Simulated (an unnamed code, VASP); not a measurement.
# NiO2: VASP beside the unnamed code, part 3 of 3

One calculation is typed for both programs; each brings its own data sets. How far apart do they land? The cell is taken from a series of runs on this material, whose earlier steps may have relaxed, scaled, displaced or heated it; both programs get it as it stands.

VASP 6.6.1 and the unnamed code.

So far: The starting structure; the unnamed code: zone-centre phonons, PBEsol; VASP: zone-centre phonons, PBEsol.

### Step 3. VASP: zone-centre phonons, PBEsol (continued)

Level of this step: PBEsol, no spin polarisation; plane waves and PAW (Ni, O) (VASP).

Numbers of over 12 decimals in the logs are rounded to 6 here.

Parts of OUTCAR (step 3):

```text
ion  position               nearest neighbor table
   1  0.000  0.000  0.353-   3 1.86   2 1.86   3 1.86   2 1.86   3 1.86   2 1.86
   2  0.333  0.667  0.386-   1 1.86   1 1.86   1 1.86
   3  0.667  0.333  0.320-   1 1.86   1 1.86   1 1.86

  LATTYP: Found a hexagonal cell.
 ALAT       =     2.7833739096
 C/A-ratio  =    10.1703906552

 Subroutine GETGRP returns: Found 12 space group operations
 (whereof  6 operations were pure point group operations)

The static configuration has the point symmetry C_3v.
 The point group associated with its full space group is D_3d.

 Found     19 irreducible k-points:

   k-points           NKPTS =     19   k-points in BZ     NKDIM =     19   number of bands    NBANDS=     17

   dimension x,y,z NGX =    24 NGY =   24 NGZ =  240
   dimension x,y,z NGXF=    48 NGYF=   48 NGZF=  480

   ENCUT  =  600.0 eV  44.10 Ry    6.64 a.u.   5.56  5.56 56.54*2*pi/ulx,y,z

   NELECT =      22.0000    total number of electrons

 k-points in reciprocal lattice and weights: Automatic mesh
   0.00000000  0.00000000  0.00000000       0.007
   0.08333333  0.00000000  0.00000000       0.042
   0.16666667  0.00000000  0.00000000       0.042
   0.25000000 -0.00000000  0.00000000       0.042
   0.33333333 -0.00000000  0.00000000       0.042
   0.41666667 -0.00000000  0.00000000       0.042
   0.50000000 -0.00000000  0.00000000       0.021
   0.08333333  0.08333333  0.00000000       0.042
   0.16666667  0.08333333  0.00000000       0.083
[...]
0.33333333  0.25000000  0.00000000       0.083
   0.33333333  0.33333333  0.00000000       0.014

 average (electrostatic) potential at core
       1 -98.2469       2 -81.2717       3 -81.2717

  Total        0.1198909      0.1198909      0.0320040     -0.0000000      0.0000000      0.0000000
  in kB        1.0113785      1.0113785      0.2699803     -0.0000000      0.0000000      0.0000000
  external PRESSURE =       0.7642458 kB  Pullay stress =       0.0000000 kB

  energy-cutoff  :      600.00
  volume of cell :      189.93
      direct lattice vectors                 reciprocal lattice vectors
     2.783373910  0.000000000  0.000000000     0.359276199  0.207428210  0.000000000
    -1.391686955  2.410472514  0.000000000     0.000000000  0.414856421  0.000000000
     0.000000000  0.000000000 28.308000000     0.000000000  0.000000000  0.035325703

 POSITION                                       TOTAL-FORCE (eV/Angst)
 -----------------------------------------------------------------------------------
      0.00000      0.00000     10.00000         0.000000     -0.000000      0.000000
     -0.00000      1.60698     10.93337        -0.000000     -0.000000      0.060473
      1.39169      0.80349      9.06663        -0.000000      0.000000     -0.060473
 -----------------------------------------------------------------------------------
    total drift:                                0.000000     -0.000000      0.000049

 MACROSCOPIC STATIC DIELECTRIC TENSOR (including local field effects in DFT)
 ------------------------------------------------------
           3.260147     0.000000     0.000000
           0.000000     3.260147    -0.000000
           0.000000    -0.000000     1.120208
 ------------------------------------------------------

 PIEZOELECTRIC TENSOR (including local field effects)  for field in x, y, z        (C/m^2)
          XX          YY          ZZ          XY          YZ          ZX
  --------------------------------------------------------------------------------
  x     0.00000     0.00000     0.00000     0.00000    -0.00000     0.00000
  y     0.00000     0.00000     0.00000     0.00000     0.00000     0.00000
  z    -0.00000    -0.00000     0.00000     0.00000     0.00000     0.00000

 BORN EFFECTIVE CHARGES (including local field effects) (in |e|, cummulative output)
 ---------------------------------------------------------------------------------
 ion    1
    1     3.66824     0.00000     0.00000
    2     0.00000     3.66824     0.00000
    3     0.00000     0.00000     0.20395
 ion    2
    1    -1.83412     0.00000     0.00000
    2     0.00000    -1.83412     0.00000
    3     0.00000    -0.00000    -0.10198
 ion    3
    1    -1.83412     0.00000     0.00000
    2     0.00000    -1.83412     0.00000
    3     0.00000    -0.00000    -0.10198

 Eigenvectors and eigenvalues of the dynamical matrix
 ----------------------------------------------------

   1 f  =   19.719104 THz   123.898783 2PiTHz  657.758502 cm-1    81.551624 meV
             X         Y         Z           dx          dy          dz
      0.000000  0.000000 10.000000     0.000000   -0.000000    0.594408
     -0.000000  1.606982 10.933367     0.000000    0.000000   -0.568629
      1.391687  0.803491  9.066633     0.000000    0.000000   -0.568629

   2 f  =   17.518081 THz   110.069350 2PiTHz  584.340287 cm-1    72.448929 meV
             X         Y         Z           dx          dy          dz
      0.000000  0.000000 10.000000    -0.000001   -0.594024    0.000000
     -0.000000  1.606982 10.933367     0.000001    0.568830    0.000000
      1.391687  0.803491  9.066633     0.000001    0.568830    0.000000

   3 f  =   17.518081 THz   110.069350 2PiTHz  584.340287 cm-1    72.448929 meV
             X         Y         Z           dx          dy          dz
      0.000000  0.000000 10.000000    -0.594024    0.000001   -0.000000
     -0.000000  1.606982 10.933367     0.568830   -0.000001   -0.000000
      1.391687  0.803491  9.066633     0.568830   -0.000001    0.000000

   4 f  =   17.127139 THz   107.612991 2PiTHz  571.299878 cm-1    70.832125 meV
             X         Y         Z           dx          dy          dz
      0.000000  0.000000 10.000000     0.000000    0.000000   -0.000000
     -0.000000  1.606982 10.933367     0.000000   -0.000000   -0.707107
      1.391687  0.803491  9.066633     0.000000    0.000000    0.707107

   5 f  =   14.984577 THz    94.150871 2PiTHz  499.831672 cm-1    61.971201 meV
             X         Y         Z           dx          dy          dz
      0.000000  0.000000 10.000000     0.000000    0.000000    0.000000
     -0.000000  1.606982 10.933367     0.000003   -0.707107    0.000000
      1.391687  0.803491  9.066633    -0.000003    0.707107    0.000000

   6 f  =   14.984577 THz    94.150871 2PiTHz  499.831672 cm-1    61.971201 meV
             X         Y         Z           dx          dy          dz
      0.000000  0.000000 10.000000    -0.000000    0.000000   -0.000000
     -0.000000  1.606982 10.933367    -0.707107   -0.000003    0.000000
      1.391687  0.803491  9.066633     0.707107    0.000003    0.000000

   7 f/i=    0.000269 THz     0.001691 2PiTHz    0.008975 cm-1     0.001113 meV
             X         Y         Z           dx          dy          dz
      0.000000  0.000000 10.000000     0.170025    0.786274    0.000000
     -0.000000  1.606982 10.933367     0.088778    0.410550    0.000000
      1.391687  0.803491  9.066633     0.088778    0.410550    0.000000

   8 f/i=    0.000269 THz     0.001691 2PiTHz    0.008975 cm-1     0.001113 meV
             X         Y         Z           dx          dy          dz
      0.000000  0.000000 10.000000    -0.786274    0.170025    0.000000
     -0.000000  1.606982 10.933367    -0.410550    0.088778   -0.000000
      1.391687  0.803491  9.066633    -0.410550    0.088778    0.000000

   9 f/i=    0.009711 THz     0.061019 2PiTHz    0.323940 cm-1     0.040163 meV
             X         Y         Z           dx          dy          dz
      0.000000  0.000000 10.000000     0.000000    0.000000   -0.804163
     -0.000000  1.606982 10.933367     0.000000   -0.000000   -0.420310
      1.391687  0.803491  9.066633     0.000000    0.000000   -0.420310

 MACROSCOPIC STATIC DIELECTRIC TENSOR IONIC CONTRIBUTION
 ------------------------------------------------------
           0.493018    -0.000000    -0.000000
          -0.000000     0.493018    -0.000000
          -0.000000    -0.000000     0.001202
 ------------------------------------------------------

 ELASTIC MODULI CONTR FROM IONIC RELAXATION (kBar)
 Direction    XX          YY          ZZ          XY          YZ          ZX
 --------------------------------------------------------------------------------
 XX        -174.4165   -108.8588   -198.0343     -0.0000     79.0069      0.0000
 YY        -108.8588   -174.4165   -198.0343     -0.0000    -79.0069      0.0000
 ZZ        -198.0343   -198.0343   -276.8868     -0.0000     -0.0000      0.0000
 XY          -0.0000     -0.0000     -0.0000    -32.7788     -0.0000     88.7575
 YZ          79.0069    -79.0069     -0.0000     -0.0000   -190.4306      0.0000
 ZX           0.0000      0.0000      0.0000     88.7575      0.0000   -240.3348
 --------------------------------------------------------------------------------

 PIEZOELECTRIC TENSOR IONIC CONTR  for field in x, y, z        (C/m^2)
          XX          YY          ZZ          XY          YZ          ZX
  --------------------------------------------------------------------------------
  x     0.00000     0.00000     0.00000     0.00000    -0.00000    -0.00000
  y    -0.00000    -0.00000    -0.00000     0.00000     0.00000    -0.00000
  z    -0.00000    -0.00000    -0.00000     0.00000     0.00000    -0.00000
```

This run has no spin polarisation, so a moment on Ni, if there is one, isn't seen. The dielectric response converges more slowly with the mesh than energies do, so tensor and charges may still move on a finer one.

### Step 4. Comparison

Known differences besides the potentials themselves: fixed occupations in the unnamed code, narrow Gaussian smearing in VASP; the unnamed code cuts the interaction across the vacuum, VASP repeats the sheet without a dipole correction; VASP's response is taken on the typed mesh, the unnamed code refines its own for the field response alone; the data sets hold 30 valence electrons in the unnamed code (on its default PAW (the set named soft_2) files) and 22 in VASP; the cutoff is 420 eV in the unnamed code and 600 eV in VASP; the unnamed code makes its cores anew for this functional, VASP keeps those of its PBE data sets. Total energies have different zeros and are not compared.

The two programs side by side:

```tsv
quantity	unnamed code	VASP	difference
optical mode 1 to 2 (cm⁻¹)	496.9	499.8	-0.58 %
optical mode 3 (cm⁻¹)	571.9	571.3	+0.10 %
optical mode 4 to 5 (cm⁻¹)	578.0	584.3	-1.09 %
optical mode 6 (cm⁻¹)	659.2	657.8	+0.22 %
```

Not compared: the dielectric constant (it scales with the vacuum, whose height the programs need not share). Modes are paired by rising frequency, not by their patterns, so a pair may set unlike modes beside each other; they are those without the splitting of longitudinal modes. Where the cell holds vacuum, a pressure given here is an average over it and none of the material.

### Step 5. Outcome

- r.m.s. difference of the optical zone-centre modes, each program's sorted by frequency (zone-centre phonons, PBEsol): 4.1 cm⁻¹
- difference in optical mode 4 to 5 (zone-centre phonons, PBEsol): -1.1 %

In words: The r.m.s. difference of the optical zone-centre modes, each program's sorted by frequency is 4.1 cm⁻¹ (zone-centre phonons, PBEsol). The data sets hold unlike numbers of valence electrons (30 in the unnamed code and 22 in VASP), so part of the differences may come from the potentials. Among the rows given in per cent, the largest difference of the zone-centre phonons, PBEsol pair is in optical mode 4 to 5, -1.1 %. Such differences can come from data sets, numerical settings and the points named under the comparisons, not from the functional's error against experiment.

Run times and hardware (PBEsol, NiO2, 3 atoms, k-mesh 12×12×1), on shared hosts:

| program | run | cutoff | hardware | wall time |
| --- | --- | --- | --- | --- |
| VASP | DFPT phonons and dielectric response | 600 eV | 2 MPI ranks of Intel Xeon 6975P-C (Granite Rapids) | not given |
| unnamed code | DFPT phonons and Raman tensors | 420 eV | 8 threads of Arm Neoverse V2 | 2.8 min |

[Lines on the potential files, build, host, timing and source positions are cut from VASP's logs without a mark.]

[Logs are printed without paths, hosts, clocks, repeated set-up lines and the standing remarks that a program may print on its own settings, such as how far it seeks lower states.]

[Hosts, paths, dates, database ids (printed as entryN), source tags and the programs' standing remarks are cut or masked in the printed files.]

[VASP runs that did not converge can be left out without a line of their own.]
